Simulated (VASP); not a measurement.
# Si (a cell with a defect) in VASP: notebook

Runs on Si (a cell with a defect). Level: PBE+D3(BJ). Tasks: single point.

Everything below comes from runs of VASP 6.6.1. Logs are shortened: lines on timing, memory, paths and dates and some standing lists are left out, and cuts for length are marked.

## 1. The cell of the first run

The cell holds a defect, 17 atoms: a = 7.679 Å, b = 7.679 Å, c = 7.679 Å, α = 60.00°, β = 60.00°, γ = 60.00°.

## 2. Single point, PBE+D3(BJ)

Input file INCAR:

```
PREC = Accurate
ENCUT = 520
EDIFF = 1E-6
ISMEAR = -1
SIGMA = 0.02
LREAL = Auto
LASPH = T
NELM = 100
ALGO = Normal
ISIF = 2
LWAVE = F
LCHARG = T
GGA = PE
IVDW = 12
LELF = T
LVHAR = T
NBANDS = 48
```

Input file KPOINTS:

```
regular mesh
0
Gamma
  2 2 2
```

Input file POSCAR:

```
Si
1.0
    0.0000000000      5.4300000000      5.4300000000
    5.4300000000      0.0000000000      5.4300000000
    5.4300000000      5.4300000000      0.0000000000
Si
17
Direct
    0.0422928177      0.0264364641     -0.0196408840
    0.0477992634      0.2391620626      0.1331031308
    0.0321639042     -0.1275966851      0.6388858195
    0.1965745856      0.0785267035      0.6094843462
   -0.1026795580      0.6341160221     -0.0046869245
    0.1374769797      0.6599631676      0.0667403315
    0.0453867403      0.4448895028      0.4497513812
    0.1492173112      0.4741344383      0.6878176796
    0.4655156538      0.0993462247     -0.0389226519
    0.6615469613      0.1339410681      0.1002025783
    0.5903222836     -0.0647053407      0.4682044199
    0.6811786372      0.0710497238      0.6208839779
    0.5117863720      0.5284162063     -0.0392265193
    0.4939502762      0.7097697974      0.1604880295
    0.5302025783      0.4359852670      0.4900920810
    0.6489410681      0.5754419890      0.5994567219
    0.1137108656      0.8193093923      0.3329373849
```

Potentials or basis: VASP PAW PBE potentials, release 64 (Si).

Launch:

```sh
> cat potpaw_PBE.64/Si/POTCAR > POTCAR
> mpirun -np 1 vasp_std > vasp.out
```

OUTCAR:

```text
PREC = Accurate
   ENCUT = 520
   EDIFF = 1E-6
   ISMEAR = -1
   LREAL = Auto
   LASPH = T
   NELM = 100
   ISIF = 2
   GGA = PE
   IVDW = 12
 IVDW          = 12

 ion  position               nearest neighbor table
   1  0.042  0.026  0.980-   6 2.34   4 2.37  10 2.39   2 2.47  17 2.54
   2  0.048  0.239  0.133-   1 2.47   5 2.48   9 2.63  17 2.68   8 2.85
   3  0.032  0.872  0.639-  17 2.30   4 2.35  12 2.38   5 2.44   8 2.60
   4  0.197  0.079  0.609-   7 2.34   3 2.35   1 2.37  11 2.47
   5  0.897  0.634  0.995-   6 2.29   3 2.44   2 2.48  14 2.56   8 2.60
   6  0.137  0.660  0.067-   5 2.29   1 2.34  13 2.35   7 2.47  17 2.76
   7  0.045  0.445  0.450-   4 2.34   8 2.46   6 2.47  16 2.49  17 2.79
   8  0.149  0.474  0.688-   7 2.46  15 2.47   3 2.60   5 2.60  17 2.71   2 2.85
   9  0.466  0.099  0.961-  12 2.34  10 2.40  14 2.54   2 2.63
  10  0.662  0.134  0.100-  11 2.36   1 2.39   9 2.40  13 2.48
  11  0.590  0.935  0.468-  16 2.30  10 2.36  12 2.39   4 2.47
  12  0.681  0.071  0.621-  15 2.30   9 2.34   3 2.38  11 2.39
  13  0.512  0.528  0.961-  16 2.32   6 2.35  14 2.46  10 2.48
  14  0.494  0.710  0.160-  15 2.39  17 2.40  13 2.46   9 2.54   5 2.56
  15  0.530  0.436  0.490-  12 2.30  16 2.31  14 2.39   8 2.47
  16  0.649  0.575  0.599-  11 2.30  15 2.31  13 2.32   7 2.49
  17  0.114  0.819  0.333-   3 2.30  14 2.40   1 2.54   2 2.68   8 2.71   6 2.76   7 2.79

  LATTYP: Found a face centered cubic cell.
 ALAT       =    10.8600000000

  Lattice vectors:

 A1 = (   0.0000000000,   5.4300000000,   5.4300000000)
 A2 = (   5.4300000000,   0.0000000000,   5.4300000000)
 A3 = (   5.4300000000,   5.4300000000,   0.0000000000)

Analysis of symmetry for initial positions (statically):
=====================================================================
 Subroutine PRICEL returns:
 Original cell was already a primitive cell.

 Routine SETGRP: Setting up the symmetry group for a
 face centered cubic supercell.

 Subroutine GETGRP returns: Found  1 space group operations
 (whereof  1 operations were pure point group operations)
 out of a pool of 48 trial point group operations.

The static configuration has the point symmetry C_1 .

Analysis of symmetry for dynamics (positions and initial velocities):
=====================================================================
 Subroutine PRICEL returns:
 Original cell was already a primitive cell.

 Routine SETGRP: Setting up the symmetry group for a
 face centered cubic supercell.

 Subroutine GETGRP returns: Found  1 space group operations
 (whereof  1 operations were pure point group operations)
 out of a pool of 48 trial point group operations.

The dynamic configuration has the point symmetry C_1 .

 Subroutine INISYM returns: Found  1 space group operations
 (whereof  1 operations are pure point group operations),
 and found     1 'primitive' translations

----------------------------------------------------------------------------------------

                                     Primitive cell

  volume of cell :     320.2060

  direct lattice vectors                    reciprocal lattice vectors
     0.000000000  5.430000000  5.430000000    -0.092081031  0.092081031  0.092081031
     5.430000000  0.000000000  5.430000000     0.092081031 -0.092081031  0.092081031
     5.430000000  5.430000000  0.000000000     0.092081031  0.092081031 -0.092081031

  length of vectors
     7.679179644  7.679179644  7.679179644     0.159489025  0.159489025  0.159489025

  position of ions in fractional coordinates (direct lattice)
     0.042292818  0.026436464  0.980359116
     0.047799263  0.239162063  0.133103131
     0.032163904  0.872403315  0.638885819
     0.196574586  0.078526704  0.609484346
     0.897320442  0.634116022  0.995313076
     0.137476980  0.659963168  0.066740332
[... 9 lines left out ...]
     0.648941068  0.575441989  0.599456722
     0.113710866  0.819309392  0.332937385

  ion indices of the primitive-cell ions
   primitive index   ion index
                 1           1
                 2           2
                 3           3
                 4           4
                 5           5
                 6           6
[... 9 lines left out ...]
                16          16
                17          17

----------------------------------------------------------------------------------------

 KPOINTS: regular mesh

Automatic generation of k-mesh.
 Grid dimensions read from file:
 generate k-points for:    2    2    2

 Generating k-lattice:

  Cartesian coordinates                     Fractional coordinates (reciprocal lattice)
    -0.046040516  0.046040516  0.046040516     0.500000000  0.000000000  0.000000000
     0.046040516 -0.046040516  0.046040516     0.000000000  0.500000000  0.000000000
     0.046040516  0.046040516 -0.046040516     0.000000000  0.000000000  0.500000000

  Length of vectors
     0.079744512  0.079744512  0.079744512

  Shift w.r.t. Gamma in fractional coordinates (k-lattice)
     0.000000000  0.000000000  0.000000000

 Subroutine IBZKPT returns following result:
 ===========================================

 Found      8 irreducible k-points:

 Following reciprocal coordinates:
            Coordinates               Weight
  0.000000  0.000000  0.000000      1.000000
  0.500000  0.000000  0.000000      1.000000
  0.000000  0.500000  0.000000      1.000000
  0.000000  0.000000  0.500000      1.000000
  0.500000  0.500000  0.500000      1.000000
  0.500000  0.500000  0.000000      1.000000
  0.000000  0.500000  0.500000      1.000000
  0.500000  0.000000  0.500000      1.000000
   k-points           NKPTS =      8   k-points in BZ     NKDIM =      8   number of bands    NBANDS=     48
   number of dos      NEDOS =    301   number of ions     NIONS =     17
   total plane-waves  NPLWV = 216000
   dimension x,y,z NGX =    60 NGY =   60 NGZ =   60
   dimension x,y,z NGXF=   120 NGYF=  120 NGZF=  120
   ions per type =              17
   NGX,Y,Z   is equivalent  to a cutoff of  12.99, 12.99, 12.99 a.u.
   NGXF,Y,Z  is equivalent  to a cutoff of  25.98, 25.98, 25.98 a.u.
 SYSTEM =  unknown system
   PREC   = accura    normal or accurate (medium, high low for compatibility)
   ISTART =      0    job   : 0-new  1-cont  2-samecut
   ICHARG =      2    charge: 1-file 2-atom 10-const
   ISPIN  =      1    spin polarized calculation?
   LNONCOLLINEAR =      F non collinear calculations
   LSORBIT =      F    spin-orbit coupling
   LASPH  =      T    aspherical Exc in radial PAW
   ENCUT  =  520.0 eV  38.22 Ry    6.18 a.u.  14.28 14.28 14.28*2*pi/ulx,y,z
   NELM   =    100;   NELMIN=  2; NELMDL= -5     # of ELM steps
   EDIFF  = 0.1E-05   stopping-criterion for ELM
   LREAL  =      T    real-space projection
   EDIFFG = 0.1E-04   stopping-criterion for IOM
   NSW    =      0    number of steps for IOM
   IBRION =     -1    ionic relax: 0-MD 1-quasi-New 2-CG
   NFREE  =      0    steps in history (QN), initial steepest desc. (CG)
   ISIF   =      2    stress and relaxation
   ISYM   =      2    0-nonsym 1-usesym 2-fastsym
   POTIM  = 0.5000    time-step for ionic-motion
   TEBEG  =    0.0;   TEEND  =   0.0 temperature during run
   PSTRESS=    0.0 pullay stress
   NELECT =      68.0000    total number of electrons
   NUPDOWN=      -1.0000    fix difference up-down
   EMIN   =  10.00;   EMAX   =-10.00  energy-range for DOS
   EFERMI =   0.00;   METHOD = LEGACY
   ISMEAR =    -1;   SIGMA  =   0.02  broadening in eV -4-tet -1-fermi 0-gaus
   EFERMI_NEDOS =   21; number of points for ismear=-14 and -15
   IALGO  =     38    algorithm
   IMIX   =      4    mixing-type and parameters
     AMIX     =   0.40;   BMIX     =  1.00
     AMIX_MAG =   1.60;   BMIX_MAG =  1.00
  volume/ion in A,a.u.               =      18.84       127.11
  Fermi-wavevector in a.u.,A,eV,Ry     =   0.976715  1.845724 12.979587  0.953973
  Thomas-Fermi vector in A             =   2.107356
   LORBIT       =      0    0 simple, 1 ext, 2 COOP (PROOUT), +10 PAW based schemes
   GGA     = PE    functional components
   LHFCALC =     F    Hartree Fock is set to
   AEXX    =    0.0000 exact exchange contribution
   IVDW    =    12    specifies the selected vdW correction
   LEPSILON=     F    determine dielectric tensor
   LRPA    =     F    only Hartree local field effects (RPA)
 non-spin polarized calculation
  energy-cutoff  :      520.00
  volume of cell :      320.21
 maximum number of plane-waves:      8646
 NGX is ok and might be reduce to    60
   NGX = 29   NGY = 29   NGZ = 29

 number of electron      68.0000000 magnetization

 Free energy of the ion-electron system (eV)
  ---------------------------------------------------
  ext. energy  EPLUGINS =         0.00000000
  ---------------------------------------------------
  free energy    TOTEN  =       -86.02358332 eV

  energy without entropy =      -86.01402875  energy(sigma->0) =      -86.01880604

 E-fermi :   6.5653     XC(G=0):  -9.8025

 val. band max:        6.5560655251   @ k =   0.5000   0.5000   0.5000
 cond. band min:       6.5753757995   @ k =   0.5000   0.0000   0.5000
 fundamental gap:      0.0193102744
 Fermi energy:         6.5652840483

 k-point     1 :       0.0000    0.0000    0.0000
  band No.  band energies     occupation
      1      -5.9863      2.00000
      2      -3.5812      2.00000
      3      -3.4266      2.00000
      4      -3.0628      2.00000
      5      -2.9986      2.00000
      6      -2.7138      2.00000
[... 38 lines left out ...]
     45       8.4702      0.00000
     46       8.7994      0.00000

 k-point     2 :       0.5000    0.0000    0.0000
  band No.  band energies     occupation
      1      -5.4820      2.00000
      2      -4.7920      2.00000
      3      -3.3570      2.00000
      4      -3.1992      2.00000
      5      -3.0371      2.00000
      6      -2.7868      2.00000
[... 286 lines left out ...]
 k-point     8 :       0.5000    0.0000    0.5000
  band No.  band energies     occupation
      1      -4.9922      2.00000
      2      -4.9243      2.00000
      3      -4.0793      2.00000
      4      -3.6803      2.00000
      5      -3.4772      2.00000
      6      -3.2565      2.00000
[... 38 lines left out ...]
     45      10.0249      0.00000
     46      10.0873      0.00000
 [bands above 46 left out]

------------------------ aborting loop because EDIFF is reached ----------------------------------------

 Edisp (eV)   -5.64808

 E8    (eV) :    -2.3311

  FORCE on cell =-STRESS in cart. coord.  units (eV):
  Direction    XX          YY          ZZ          XY          YZ          ZX
  --------------------------------------------------------------------------------------
  -------------------------------------------------------------------------------------
  Total      -6.45918    -3.47535    -4.45485     1.38883    -1.88937     2.66847
  in kB     -32.31904   -17.38920   -22.29020     6.94913    -9.45360    13.35192
  external pressure =      -24.00 kB  Pullay stress =        0.00 kB

 VOLUME and BASIS-vectors are now :
 -----------------------------------------------------------------------------
  energy-cutoff  :      520.00
  volume of cell :      320.21
      direct lattice vectors                 reciprocal lattice vectors
     0.000000000  5.430000000  5.430000000    -0.092081031  0.092081031  0.092081031
     5.430000000  0.000000000  5.430000000     0.092081031 -0.092081031  0.092081031
     5.430000000  5.430000000  0.000000000     0.092081031  0.092081031 -0.092081031

 POSITION                                       TOTAL-FORCE (eV/Angst)
 -----------------------------------------------------------------------------------
      5.46690      5.55300      0.37320         0.513558     -0.893989      0.163543
      2.02140      0.98230      1.55820        -1.044431      0.425612      0.691589
      8.20630      3.64380      4.91180         0.447758     -0.007187     -0.408190
      3.73590      4.37690      1.49380        -0.446169      0.483045      0.447022
      8.84780     10.27700      8.31570        -0.627616     -0.434886     -0.203076
      3.94600      1.10890      4.33010        -0.110990      0.906337     -0.401245
[... 9 lines left out ...]
      6.37970      6.77880      6.64840        -0.545419      0.861979      0.852621
      6.25670      2.42530      5.06630        -0.386745     -0.077697     -0.315549
 -----------------------------------------------------------------------------------
    total drift:                                0.000339      0.003720     -0.000166

  FREE ENERGIE OF THE ION-ELECTRON SYSTEM (eV)
  ---------------------------------------------------
  free  energy   TOTEN  =       -91.6716655357 eV

  energy  without entropy=      -91.6621109640  energy(sigma->0) =      -91.66688825
```

It took 6.9 min on 1 thread of Intel Xeon Platinum 8488C (Sapphire Rapids), shared host; peak memory 0.47 GiB.

What came out:

* Free energy: -91.6717 eV
* Pressure: -2.4 GPa
* Largest force: 1.329 eV/Å
* Band gap on the k mesh: zero (band 34 reaches 6.63 eV, above the bottom of band 35 at 6.48 eV)
* Dispersion energy per atom: -0.332 eV

Forces on the atoms (eV/Å):
```
Si   0.514 -0.894  0.164
Si  -1.044  0.426  0.692
Si   0.448 -0.007 -0.408
Si  -0.446  0.483  0.447
Si  -0.628 -0.435 -0.203
Si  -0.111  0.906 -0.401
Si   1.055 -0.580 -0.148
Si   0.023  0.273  0.332
Si   0.391  0.407 -1.001
Si   0.131 -0.614  0.378
Si   0.973 -0.731  0.208
Si  -0.338 -0.096 -0.273
Si   0.208  1.024 -0.590
Si  -0.896 -0.293  0.557
Si   0.652 -0.654 -0.289
Si  -0.545  0.862  0.853
Si  -0.387 -0.078 -0.316
```

Stress tensor (GPa, compression positive):
```
-3.23  0.69  1.34
 0.69 -1.74 -0.95
 1.34 -0.95 -2.23
```

Levels at points of the mesh, in eV from the Fermi level:
```tsv
k point	band 30	band 31	band 32	band 33	band 34	band 35	band 36	band 37	band 38	band 39
(0.00, 0.00, 0.00)	-1.00	-0.85	-0.60	-0.27	-0.09	0.30	0.37	0.46	0.60	0.64
(0.50, 0.00, 0.00)	-1.50	-1.07	-0.99	-0.71	-0.46	0.07	0.62	0.98	1.24	1.28
(0.00, 0.50, 0.00)	-1.18	-1.17	-0.71	-0.45	0.07	0.47	0.79	1.26	1.44	1.49
(0.00, 0.00, 0.50)	-1.21	-1.04	-0.81	-0.36	-0.22	-0.09	0.81	0.99	1.33	1.46
(0.50, 0.50, 0.50)	-1.41	-0.99	-0.72	-0.62	-0.17	-0.01	0.52	0.99	1.10	1.44
(0.50, 0.50, 0.00)	-1.50	-1.26	-1.13	-0.28	-0.07	0.40	1.16	1.40	1.68	1.82
(0.00, 0.50, 0.50)	-1.51	-1.27	-1.07	-0.66	-0.29	0.40	0.84	1.32	1.45	1.97
(0.50, 0.00, 0.50)	-1.44	-1.16	-0.92	-0.48	0.01	0.18	1.01	1.37	1.55	1.83
```

Caveat: the k points lie up to 0.50 Å⁻¹ apart.

## 3. Single point, PBE+D3(BJ)

Input file INCAR:

```
SYSTEM = Si
ALGO = Normal
EDIFF = 1E-6
ENCUT = 520
GGA = PE
ISIF = 2
ISMEAR = -1
IVDW = 12
LASPH = .True.
LCHARG = .False.
LREAL = Auto
LWAVE = .False.
NBANDS = 48
NELM = 100
PREC = Accurate
SIGMA = 0.02
```

Input file KPOINTS:

```
k-points
0
Gamma
  2 2 2
  0 0 0
```

Input file POSCAR:

```
Si
1.0
    0.0000000000      5.4300000000      5.4300000000
    5.4300000000      0.0000000000      5.4300000000
    5.4300000000      5.4300000000      0.0000000000
Si
17
Direct
   -0.0147421731      0.0495856354     -0.0249815838
    0.1132412523      0.1196132597      0.1560405157
   -0.0393370166     -0.1445856354      0.6472744015
    0.0929005525      0.1204511971      0.5930294659
    0.0431767956      0.5134714549     -0.0364732965
    0.0959668508      0.6827624309      0.1206813996
   -0.0263443831      0.5210036832      0.4725138122
    0.2316482505      0.4209300184      0.6416114180
    0.5230202578     -0.0242173112     -0.0583425414
    0.6094290976      0.1223204420      0.0913627993
    0.4591528545      0.0450276243      0.4830202578
    0.5973756906      0.1906537753      0.6016850829
    0.4669060773      0.5030755064      0.0128913444
    0.6529281768      0.6105893186      0.0788950276
    0.5653775322      0.5446593002      0.4579926335
    0.6117403315      0.6839318600      0.6410957643
    0.2629465930      0.7788950276      0.3772559853
```

Potentials or basis: VASP PAW PBE potentials, release 64 (Si).

Launch:

```sh
> cat potpaw_PBE.64/Si/POTCAR > POTCAR
> mpirun -np 1 vasp_std > vasp.out
```

Run time: 6.7 min. Hardware: 1 thread of Intel Xeon Platinum 8488C (Sapphire Rapids), shared host; peak memory 0.45 GiB.

The run converged. Its results:

```yaml
Free_energy: -91.1778 eV
Pressure: -1.5 GPa
Largest_force: 1.969 eV/Å
Band_gap_on_the_k_mesh: 0.08 eV
Dispersion_energy_per_atom: -0.332 eV
```

Forces in eV/Å, atoms in the order of the input:
```
Si   0.273 -0.324  0.178
Si  -0.420 -0.542  0.673
Si   0.972 -0.189 -0.530
Si   0.695 -0.234  0.057
Si   0.265 -0.619 -0.581
Si  -1.319 -0.266  0.474
Si   0.404  1.613 -1.001
Si   0.807 -0.840 -0.226
Si   1.865  0.440 -0.450
Si   0.641  0.450 -0.086
Si  -0.569 -0.252  1.054
Si  -1.824 -0.446 -0.295
Si  -0.659 -0.143  0.094
Si   0.132  1.330  0.425
Si  -0.472  0.215  0.602
Si  -0.418  0.517 -0.187
Si  -0.373 -0.712 -0.202
```

Stress tensor (GPa, compression positive):
```
-2.44 -0.90 -1.03
-0.90 -1.30 -2.20
-1.03 -2.20 -0.78
```

Levels at points of the mesh, in eV from the valence-band top:
| k point | band 31 | band 32 | band 33 | band 34 | band 35 | band 36 | band 37 | band 38 |
| --- | --- | --- | --- | --- | --- | --- | --- | --- |
| (0.00, 0.00, 0.00) | -1.05 | -0.80 | -0.69 | -0.60 | 0.08 | 0.15 | 0.44 | 0.72 |
| (0.50, 0.00, 0.00) | -1.11 | -0.78 | -0.67 | -0.14 | 0.08 | 0.34 | 0.82 | 0.90 |
| (0.00, 0.50, 0.00) | -1.00 | -0.92 | -0.50 | -0.24 | 0.25 | 0.62 | 0.88 | 1.28 |
| (0.00, 0.00, 0.50) | -1.00 | -0.77 | -0.62 | -0.44 | 0.32 | 0.79 | 0.87 | 1.07 |
| (0.50, 0.50, 0.50) | -0.98 | -0.97 | -0.62 | -0.08 | 0.42 | 0.58 | 0.65 | 1.00 |
| (0.50, 0.50, 0.00) | -1.41 | -1.00 | -0.57 | 0.00 | 0.60 | 0.96 | 1.20 | 1.57 |
| (0.00, 0.50, 0.50) | -1.19 | -1.02 | -0.63 | -0.33 | 0.60 | 0.87 | 1.29 | 1.56 |
| (0.50, 0.00, 0.50) | -1.29 | -0.97 | -0.53 | -0.30 | 0.59 | 0.83 | 1.28 | 1.51 |

Caveat: the k points lie up to 0.50 Å⁻¹ apart.

(Continued in part 2 of 2.)
